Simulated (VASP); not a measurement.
**Which magnetic order does Sr2NiWO6 take?**

Wanted: the lowest of several collinear orders of Sr2NiWO6. The start is a cell from a database of measured crystal structures.

Main program and level: VASP 6.6.1; PBEsol, DFT+U (Ni d 6 eV), spin-polarised, from parallel moments; plane waves and PAW (Sr_sv, Ni, W, O), in the first sound run; inputs show where later runs differ.

**1. Starting point**

The structure is tetragonal, space group I4/m (No. 87). The conventional cell has a = 5.557 Å, b = 5.557 Å, c = 7.913 Å, α = 90.00°, β = 90.00°, γ = 90.00°. Nearest to Sr lie 12 O at 2.62 to 2.97 Å. Nearest to Ni lie 6 O at 2.02 to 2.04 Å. Nearest to W lie 6 O at 1.92 to 1.94 Å. Nearest to O lie 1 W at 1.92 Å and 1 Ni at 2.04 Å and 4 Sr at 2.62 to 2.97 Å. Nearest to O lie 1 W at 1.94 Å and 1 Ni at 2.02 Å and 4 Sr at 2.78 Å. Farther neighbours and most contacts between anions are not listed.

Structure file:

```
Sr Ni W O
1.0
    -2.77855    2.77855    3.95655
     2.77855   -2.77855    3.95655
     2.77855    2.77855   -3.95655
Sr Ni W O
2 1 1 6
Direct
  0.75000 0.25000 0.50000
  0.25000 0.75000 0.50000
  0.00000 0.00000 0.00000
  0.50000 0.50000 0.00000
  0.22700 0.28900 0.51600
  0.28900 0.77300 0.06200
  0.77300 0.71100 0.48400
  0.71100 0.22700 0.93800
  0.25500 0.25500 0.00000
  0.74500 0.74500 0.00000
```

**2. Magnetic order, 10 atoms, start order ferro**

Each run starts from other signs of the moments at the same geometry and cutoff; gentle mixing helps it keep them. Any wave vector in a name is a fraction of the reciprocal vectors of the first cell as typed.

Input file INCAR:

```
SYSTEM = Sr2NiWO6
PREC = Normal
ENCUT = 480
EDIFF = 1E-06
NELM = 150
ISMEAR = -1
SIGMA = 0.1
LREAL = .FALSE.
ALGO = Normal
GGA = PS
NBANDS = 51
ISPIN = 2
MAGMOM = 0 0 2 0 0 0 0 0 0 0
LDAU = .TRUE.
LDAUTYPE = 2
LDAUL = -1 2 -1 -1
LDAUU = 0 6 0 0
LDAUJ = 0 0 0 0
LDAUPRINT = 1
LASPH = .TRUE.
LMAXMIX = 4
LORBIT = 11
LWAVE = .FALSE.
LCHARG = .TRUE.
KPAR = 4
AMIX = 0.2
BMIX = 1E-04
AMIX_MAG = 0.8
BMIX_MAG = 1E-04
```

Input file POSCAR:

```
Sr2NiWO6
1.0
   -2.7785500000      2.7785500000      3.9565500000
    2.7785500000     -2.7785500000      3.9565500000
    2.7785500000      2.7785500000     -3.9565500000
Sr Ni W O
2 1 1 6
Direct
    0.7500000000      0.2500000000      0.5000000000
    0.2500000000      0.7500000000      0.5000000000
    0.0000000000      0.0000000000      0.0000000000
    0.5000000000      0.5000000000      0.0000000000
    0.2270000000      0.2890000000      0.5160000000
    0.2890000000      0.7730000000      0.0620000000
    0.7730000000      0.7110000000      0.4840000000
    0.7110000000      0.2270000000      0.9380000000
    0.2550000000      0.2550000000      0.0000000000
    0.7450000000      0.7450000000      0.0000000000
```

Input file KPOINTS:

```
Automatic mesh
0
Gamma
6 6 6
0 0 0
```

PAW data sets: Sr_sv, Ni, W and O (PBE family, release 64).

On the command line:

```sh
$ mpirun -np 4 vasp_std
```

The program printed:

```text
[banner, memory and clock lines left out]
running    4 mpi-ranks, on    1 nodes
 distrk:  each k-point on    1 cores,    4 groups
 distr:  one band on    1 cores,    1 groups

 POSCAR found type information on POSCAR SrNiW O
 POSCAR found :  4 types and      10 ions
|                                                                             |
|               ----> ADVICE to this user running VASP <----                  |
|                                                                             |
|     You enforced a specific xc type in the INCAR file but a different       |
|     [... a line on the potential file left out ...]
|     I HOPE YOU KNOW WHAT YOU ARE DOING!                                     |
|                                                                             |

 LDA part: xc-table for (Slater+PW92), standard interpolation
 POSCAR, INCAR and KPOINTS ok, starting setup
 FFT: planning ... GRIDC
 FFT: planning ... GRID_SOFT
 FFT: planning ... GRID
 WAVECAR not read
 entering main loop
       N       E                     dE             d eps       ncg     rms          rms(c)
DAV:   1     0.610916982207E+03    0.61092E+03   -0.33690E+04  7344   0.137E+03
DAV:   2    -0.141783557867E+02   -0.62510E+03   -0.58199E+03  8058   0.377E+02
DAV:   3    -0.852640695360E+02   -0.71086E+02   -0.69430E+02  9054   0.134E+02
DAV:   4    -0.885993295992E+02   -0.33353E+01   -0.33162E+01 11056   0.256E+01
DAV:   5    -0.887154738813E+02   -0.11614E+00   -0.11605E+00 10776   0.396E+00    0.624E+01
DAV:   6    -0.779223230278E+02    0.10793E+02   -0.24315E+01 10696   0.344E+01    0.431E+01
DAV:   7    -0.771371662848E+02    0.78516E+00   -0.13590E+01 11136   0.260E+01    0.247E+01
DAV:   8    -0.770710741354E+02    0.66092E-01   -0.36770E+00 10629   0.133E+01    0.189E+01
DAV:   9    -0.770220122757E+02    0.49062E-01   -0.41145E-01 10357   0.563E+00    0.288E+00
DAV:  10    -0.770254617140E+02   -0.34494E-02   -0.14419E-01 10489   0.288E+00    0.120E+00
DAV:  11    -0.770219884036E+02    0.34733E-02   -0.17639E-02  9629   0.815E-01    0.120E+00
DAV:  12    -0.770225215086E+02   -0.53311E-03   -0.20591E-03  9820   0.461E-01    0.786E-01
DAV:  13    -0.770215740145E+02    0.94749E-03   -0.16044E-02 10485   0.818E-01    0.371E-01
DAV:  14    -0.770214217834E+02    0.15223E-03   -0.28498E-03  9823   0.388E-01    0.125E-01
DAV:  15    -0.770214487483E+02   -0.26965E-04   -0.13948E-04  9861   0.869E-02    0.799E-02
DAV:  16    -0.770215023767E+02   -0.53628E-04   -0.28579E-05 12399   0.723E-02    0.446E-02
DAV:  17    -0.770215138612E+02   -0.11484E-04   -0.27313E-05 11071   0.559E-02    0.279E-02
DAV:  18    -0.770215154976E+02   -0.16364E-05   -0.10356E-05 10229   0.240E-02    0.212E-02
DAV:  19    -0.770215197196E+02   -0.42220E-05   -0.22377E-06  5386   0.138E-02    0.122E-02
DAV:  20    -0.770215261571E+02   -0.64375E-05   -0.87146E-06  7901   0.227E-02    0.696E-03
DAV:  21    -0.770215288808E+02   -0.27238E-05   -0.26587E-06  6263   0.113E-02    0.874E-03
DAV:  22    -0.770215308310E+02   -0.19502E-05   -0.11617E-06  5091   0.789E-03    0.655E-03
DAV:  23    -0.770215381984E+02   -0.73674E-05   -0.27500E-05  7801   0.407E-02    0.475E-03
DAV:  24    -0.770215403256E+02   -0.21272E-05   -0.74766E-06  6796   0.186E-02    0.338E-03
DAV:  25    -0.770215410803E+02   -0.75467E-06   -0.26515E-06  5914   0.119E-02
   1 F= -.77021541E+02 E0= -.77021541E+02  d E =-.687263E-06  mag=     2.0000
```

It took 66 s on 4 MPI ranks of Intel Xeon 6975P-C (Granite Rapids), shared host; peak memory 1.6 GiB; 4.3 min of CPU time.

The logs omit lines about the potential files and the build; timing stands in the text.

OUTCAR, selected parts (step 2):

```text
ion  position               nearest neighbor table
   1  0.750  0.250  0.500-   6 2.62   5 2.62   7 2.62   8 2.62   9 2.78  10 2.78   9 2.78  10 2.78
                             8 2.97   6 2.97   5 2.97   7 2.97   4 3.41   3 3.41   3 3.41   4 3.41
   2  0.250  0.750  0.500-   8 2.62   7 2.62   5 2.62   6 2.62   9 2.78  10 2.78   9 2.78  10 2.78
                             6 2.97   8 2.97   7 2.97   5 2.97   4 3.41   3 3.41   4 3.41   3 3.41
   3  0.000  0.000  0.000-   9 2.02  10 2.02   6 2.04   8 2.04   5 2.04   7 2.04   1 3.41   1 3.41
                             2 3.41   1 3.41   2 3.41   2 3.41   1 3.41   2 3.41
   4  0.500  0.500  0.000-   6 1.92   8 1.92   7 1.92   5 1.92   9 1.94  10 1.94   1 3.41   2 3.41
                             2 3.41   1 3.41   1 3.41   2 3.41   2 3.41   1 3.41
   5  0.227  0.289  0.516-   4 1.92   3 2.04   1 2.62   2 2.62   1 2.97   2 2.97
   6  0.289  0.773  0.062-   4 1.92   3 2.04   1 2.62   2 2.62   2 2.97   1 2.97
   7  0.773  0.711  0.484-   4 1.92   3 2.04   2 2.62   1 2.62   2 2.97   1 2.97
   8  0.711  0.227  0.938-   4 1.92   3 2.04   2 2.62   1 2.62   1 2.97   2 2.97
   9  0.255  0.255  0.000-   4 1.94   3 2.02   1 2.78   2 2.78   2 2.78   1 2.78
  10  0.745  0.745  0.000-   4 1.94   3 2.02   2 2.78   1 2.78   1 2.78   2 2.78

  LATTYP: Found a body centered tetragonal cell.
 ALAT       =     5.5571000000
 C/A-ratio  =     1.4239621385

 Subroutine GETGRP returns: Found  8 space group operations
 (whereof  8 operations were pure point group operations)

The static configuration has the point symmetry C_4h.

 Found     36 irreducible k-points:

   k-points           NKPTS =     36   k-points in BZ     NKDIM =     36   number of bands    NBANDS=     51

   dimension x,y,z NGX =    30 NGY =   30 NGZ =   30
   dimension x,y,z NGXF=    60 NGYF=   60 NGZF=   60

   ENCUT  =  480.0 eV  35.28 Ry    5.94 a.u.   9.96  9.96  9.96*2*pi/ulx,y,z

   NELECT =      72.0000    total number of electrons

 k-points in reciprocal lattice and weights: Automatic mesh
   0.00000000  0.00000000  0.00000000       0.005
   0.16666667  0.00000000  0.00000000       0.037
   0.33333333  0.00000000 -0.00000000       0.037
   0.50000000  0.00000000  0.00000000       0.019
   0.16666667  0.16666667 -0.00000000       0.037
   0.33333333  0.16666667 -0.00000000       0.037
  -0.16666667 -0.33333333  0.00000000       0.037
   0.50000000  0.16666667  0.00000000       0.037
  -0.16666667  0.50000000  0.00000000       0.037
[...]
-0.33333333 -0.33333333  0.33333333       0.009
   0.50000000  0.50000000  0.50000000       0.005

atom =   3  type =  2  l = 2

 onsite density matrix

spin component  1

  1.0391 -0.0000 -0.0000 -0.0000  0.0152
 -0.0000  0.9803 -0.0000 -0.0000 -0.0000
 -0.0000 -0.0000  1.0478 -0.0000 -0.0000
 -0.0000 -0.0000 -0.0000  0.9803 -0.0000
  0.0152 -0.0000 -0.0000 -0.0000  0.9839

spin component  2

  0.1949 -0.0000 -0.0000 -0.0000 -0.1827
 -0.0000  0.9760 -0.0000 -0.0000  0.0000
 -0.0000 -0.0000  0.1595 -0.0000 -0.0000
 -0.0000 -0.0000 -0.0000  0.9760  0.0000
 -0.1827  0.0000 -0.0000  0.0000  0.9332

 occupancies and eigenvectors

  o =  0.1521  v =  0.0000  0.0000  0.0000  0.0000  0.0000  0.9737  0.0000  0.0000 -0.0000  0.2278      0.0000  0.0000  0.0000  0.0000  0.0000  0.0000  0.0000  0.0000  0.0000  0.0000
  o =  0.1595  v =  0.0000  0.0000  0.0000  0.0000  0.0000  0.0000 -0.0000 -1.0000  0.0000  0.0000      0.0000  0.0000  0.0000  0.0000  0.0000  0.0000  0.0000  0.0000  0.0000  0.0000
  o =  0.9760  v =  0.0000  0.0000  0.0000  0.0000  0.0000  0.2278 -0.0000  0.0000  0.0000 -0.9737      0.0000  0.0000  0.0000  0.0000  0.0000  0.0000  0.0000  0.0000  0.0000  0.0000
  o =  0.9760  v =  0.0000  0.0000  0.0000  0.0000  0.0000  0.0000 -0.0030 -0.0000 -1.0000  0.0000      0.0000  0.0000  0.0000  0.0000  0.0000  0.0000  0.0000  0.0000  0.0000  0.0000
  o =  0.9760  v =  0.0000  0.0000  0.0000  0.0000  0.0000 -0.0000 -1.0000  0.0000  0.0030  0.0000      0.0000  0.0000  0.0000  0.0000  0.0000  0.0000  0.0000  0.0000  0.0000  0.0000
  o =  0.9800  v =  0.2495 -0.0000 -0.0000  0.0000 -0.9684  0.0000  0.0000  0.0000  0.0000  0.0000      0.0000  0.0000  0.0000  0.0000  0.0000  0.0000  0.0000  0.0000  0.0000  0.0000
  o =  0.9803  v =  0.0000  0.4575 -0.0000  0.8892 -0.0000  0.0000  0.0000  0.0000  0.0000  0.0000      0.0000  0.0000  0.0000  0.0000  0.0000  0.0000  0.0000  0.0000  0.0000  0.0000
  o =  0.9803  v =  0.0000  0.8892 -0.0000 -0.4575 -0.0000  0.0000  0.0000  0.0000  0.0000  0.0000      0.0000  0.0000  0.0000  0.0000  0.0000  0.0000  0.0000  0.0000  0.0000  0.0000
  o =  1.0431  v = -0.9684  0.0000 -0.0000  0.0000 -0.2495  0.0000  0.0000  0.0000  0.0000  0.0000      0.0000  0.0000  0.0000  0.0000  0.0000  0.0000  0.0000  0.0000  0.0000  0.0000
  o =  1.0478  v =  0.0000 -0.0000 -1.0000  0.0000  0.0000  0.0000  0.0000  0.0000  0.0000  0.0000      0.0000  0.0000  0.0000  0.0000  0.0000  0.0000  0.0000  0.0000  0.0000  0.0000

 average (electrostatic) potential at core
       1 -35.1035       2 -35.1035       3 -86.9923       4 -42.8551       5 -70.3902
       6 -70.3902       7 -70.3902       8 -70.3902       9 -70.3631      10 -70.3631

 E-fermi :   4.6459

 spin component 1
 k-point     1 :       0.0000    0.0000    0.0000
  band No.  band energies     occupation
    ...
     33       2.5781      1.00000
     34       2.5781      1.00000
     35       2.8219      1.00000
     36       3.0349      1.00000
     37       3.0349      1.00000
     38       6.2230      0.00000
     39       6.2230      0.00000
     40       6.3630      0.00000
     41       8.4991      0.00000
     42       8.7323      0.00000
    ...

 k-point     2 :       0.1667    0.0000    0.0000
  band No.  band energies     occupation
    ...
     33       2.6432      1.00000
     34       2.7072      1.00000
     35       2.8402      1.00000
     36       2.8964      1.00000
     37       2.9454      1.00000
     38       6.2669      0.00000
     39       6.3027      0.00000
     40       6.4257      0.00000
     41       8.8258      0.00000
     42       9.1285      0.00000
    ...

 k-point     3 :       0.3333    0.0000   -0.0000
  band No.  band energies     occupation
    ...
     33       2.4457      1.00000
     34       2.6137      1.00000
     35       2.7295      1.00000
     36       3.0435      1.00000
     37       3.0930      1.00000
     38       6.3088      0.00000
     39       6.3951      0.00000
     40       6.5335      0.00000
     41       9.6439      0.00000
     42       9.9346      0.00000
    ...

 k-point     4 :       0.5000    0.0000    0.0000
  band No.  band energies     occupation
    ...
     33       2.3142      1.00000
     34       2.4630      1.00000
     35       2.5967      1.00000
     36       3.1957      1.00000
     37       3.2617      1.00000
     38       6.3137      0.00000
     39       6.4188      0.00000
     40       6.5796      0.00000
     41      10.3971      0.00000
     42      10.4028      0.00000
    ...

 k-point     5 :       0.1667    0.1667   -0.0000
  band No.  band energies     occupation
    ...
     33       2.3239      1.00000
     34       2.5728      1.00000
     35       2.7886      1.00000
     36       2.8116      1.00000
     37       3.1124      1.00000
     38       6.3417      0.00000
     39       6.3995      0.00000
     40       6.5067      0.00000
     41       9.2883      0.00000
     42       9.6409      0.00000
    ...

 k-point     6 :       0.3333    0.1667   -0.0000
  band No.  band energies     occupation
    ...
     33       2.2158      1.00000
     34       2.4653      1.00000
     35       2.5991      1.00000
     36       2.8346      1.00000
     37       3.2385      1.00000
     38       6.3687      0.00000
     39       6.5277      0.00000
     40       6.6156      0.00000
     41      10.0500      0.00000
     42      10.4609      0.00000
    ...

  Total       -1.4817290     -1.4817290     -2.2475500     -0.0000128     -0.0000000      0.0000000
  in kB      -19.4297090    -19.4297090    -29.4718130     -0.0001674     -0.0000000      0.0000000
  external PRESSURE =     -22.7770770 kB  Pullay stress =       0.0000000 kB

  energy-cutoff  :      480.00
  volume of cell :      122.18
      direct lattice vectors                 reciprocal lattice vectors
    -2.778550000  2.778550000  3.956550000     0.000000000  0.179949974  0.126372724
     2.778550000 -2.778550000  3.956550000     0.179949974  0.000000000  0.126372724
     2.778550000  2.778550000 -3.956550000     0.179949974  0.179949974  0.000000000

 POSITION                                       TOTAL-FORCE (eV/Angst)
 -----------------------------------------------------------------------------------
     -0.00000      2.77855      1.97828        -0.000000      0.000000     -0.000000
      2.77855     -0.00000      1.97828        -0.000000      0.000000     -0.000000
      0.00000      0.00000      0.00000        -0.000000      0.000000     -0.000000
      0.00000      0.00000      3.95655        -0.000000      0.000000     -0.000000
      1.60600      1.26146      0.00000        -0.118116     -0.199394     -0.000000
      1.51709     -1.17255      3.95655         0.199394     -0.118116     -0.000000
      1.17255      1.51709      3.95655         0.118116      0.199394     -0.000000
      1.26146      3.95110     -0.00000        -0.199394      0.118116     -0.000000
      0.00000      0.00000      2.01784        -0.000000      0.000000      0.247662
      0.00000      0.00000      5.89526        -0.000000      0.000000     -0.247662
 -----------------------------------------------------------------------------------
    total drift:                                0.000000      0.000000     -0.000000

  FREE ENERGIE OF THE ION-ELECTRON SYSTEM (eV)
  ---------------------------------------------------
  free  energy   TOTEN  =       -77.0215410803 eV

  energy  without entropy=      -77.0215403930  energy(sigma->0) =      -77.02154074

 total charge
# of ion       s       p       d       tot
------------------------------------------
    1        1.996   5.757   0.204   7.957
    2        1.996   5.757   0.204   7.957
    3        0.348   0.472   8.241   9.061
    4        0.723   1.156   4.150   6.029
    5        1.561   3.471   0.000   5.033
    6        1.561   3.471   0.000   5.033
    7        1.561   3.471   0.000   5.033
    8        1.561   3.471   0.000   5.033
    9        1.559   3.465   0.000   5.024
   10        1.559   3.465   0.000   5.024
--------------------------------------------------
tot         14.426  33.958  12.798  61.182

 magnetization (x)
# of ion       s       p       d       tot
------------------------------------------
    1       -0.000  -0.000  -0.001  -0.001
    2       -0.000  -0.000  -0.001  -0.001
    3        0.006   0.006   1.789   1.801
    4        0.009   0.018   0.026   0.053
    5        0.004   0.026   0.000   0.030
    6        0.004   0.026   0.000   0.030
    7        0.004   0.026   0.000   0.030
    8        0.004   0.026   0.000   0.030
    9        0.005   0.025   0.000   0.030
   10        0.005   0.025   0.000   0.030
--------------------------------------------------
tot          0.041   0.176   1.813   2.031

[... 6 further parts left out ...]
```

The cell holds one magnetic atom, so no antiferromagnetic order fits into it. The gap is read on the k-mesh alone, so it is an upper bound where the band edges lie off the mesh. The PAW data sets were made with PBE, which is usual practice but a small mismatch for other functionals. The data set W keeps the semicore shell frozen, which is cheaper and a little less accurate.

Numbers from this step:

| Item | Value |
| --- | --- |
| electronic cycles | 25 |
| electrons | 72 |
| free energy (TOTEN) | -77.0215 eV |
| Fermi energy | 4.646 eV |
| moment of the cell, from the last line of the log | 2 μB |
| metallic | no |
| gap on the k-mesh | 2.771 eV |
| least direct gap on the k-mesh | 3.035 eV |

Spin moment in the PAW sphere by atom:

| atom | spin moment in the PAW sphere (μB) |
| --- | --- |
| Sr1 | 0.00 |
| Sr2 | 0.00 |
| Ni3 | 1.80 |
| W4 | 0.05 |
| O5 | 0.03 |
| O6 | 0.03 |
| O7 | 0.03 |
| O8 | 0.03 |
| O9 | 0.03 |
| O10 | 0.03 |

Force by atom:

| atom | x (eV/Å) | y (eV/Å) | z (eV/Å) | size |
| --- | --- | --- | --- | --- |
| Sr1 | 0.000 | 0.000 | 0.000 | 0.000 |
| Sr2 | 0.000 | 0.000 | 0.000 | 0.000 |
| Ni3 | 0.000 | 0.000 | 0.000 | 0.000 |
| W4 | 0.000 | 0.000 | 0.000 | 0.000 |
| O5 | -0.118 | -0.199 | 0.000 | 0.232 |
| O6 | 0.199 | -0.118 | 0.000 | 0.232 |
| O7 | 0.118 | 0.199 | 0.000 | 0.232 |
| O8 | -0.199 | 0.118 | 0.000 | 0.232 |
| O9 | 0.000 | 0.000 | 0.248 | 0.248 |
| O10 | 0.000 | 0.000 | -0.248 | 0.248 |

Spin density in the ac plane of the conventional cell at fractional y = 0.000, with atoms of Sr and Ni and W and O within 0.2 Å of it.

Ten even steps from '0' (0.0 e/Å³) to '9' (2.7 e/Å³), each cell a mean:
```
820000000000005
300000000000001
000000000000000
000000000000000
000000000000000
000000000000000
000000000000000
000000000000000
000000000000000
000000000000000
000000000000000
000000000000000
000000000000000
000000000000000
000000000000000
000000000000000
000000000000000
000000000000000
000000000000000
500000000000003
930000000000017
```
Columns run along a (5.6 Å), rows up along c (7.9 Å), edges of the conventional cell, whose origin can differ from the input's. Atoms in or near the plane, at fractional coordinates: Sr at (0.50, 0.75), Sr at (0.50, 0.25), Ni at (0.00, 0.00), W at (0.00, 0.50), O at (0.00, 0.26), O at (0.00, 0.74).

Valence density in the ac plane of the conventional cell at fractional y = 0.000, with atoms of Sr and Ni and W and O within 0.2 Å of it. It is the smooth field of the valence electrons, not physical close to the nuclei.

Ten steps, logarithmic in the rise over the least value, from '_' (0 e/Å³) to '@' (11 e/Å³), each cell a mean:
```
@@##--....____________..::**%%
**==::..______....______..--++
--::..____..--==--::____..::--
**==::__..--++****==::__..--++
%%**--..::++**####**--..::++%%
%%##==..::++**####**--..::++%%
##++--....--++****==::..::==**
==--::..__..--==--::..__..--==
----::....__......__......::--
----::::....________..::::----
==----::....________..::::----
----::::..__________....::----
----::......::::::........::--
++==::....::==++++--..__..--++
%%**--....==**##**++--..::++##
%%##==..::++**####**--..::++%%
##**--....==**##**++--..::==##
==--..____::==++++--..__..::==
----..____..::::::..____..::--
##**--..______________..::++##
@@%%==....__________....::**@@
```
Columns run along a (5.6 Å), rows up along c (7.9 Å), edges of the conventional cell, whose origin can differ from the input's. Atoms in or near the plane, at fractional coordinates: Sr at (0.50, 0.75), Sr at (0.50, 0.25), Ni at (0.00, 0.00), W at (0.00, 0.50), O at (0.00, 0.26), O at (0.00, 0.74).

The largest moment at the end is 1.80 μB, and the moments of the cell sum to 2.00 μB.

(Part 1 of 3 ends here.)

[Lines on the potential files, build, host, timing and source positions are cut from VASP's logs without a mark.]

[Logs are printed without paths, hosts, clocks, repeated set-up lines and the standing remarks that a program may print on its own settings, such as how far it seeks lower states.]

[Hosts, paths, dates, database ids (printed as entryN), source tags and the programs' standing remarks are cut or masked in the printed files.]

[Runs that stopped without an error message from VASP are left out.]

[In band tables of VASP the shares of atoms and orbitals are scaled to a sum of 1 inside the atoms' spheres.]
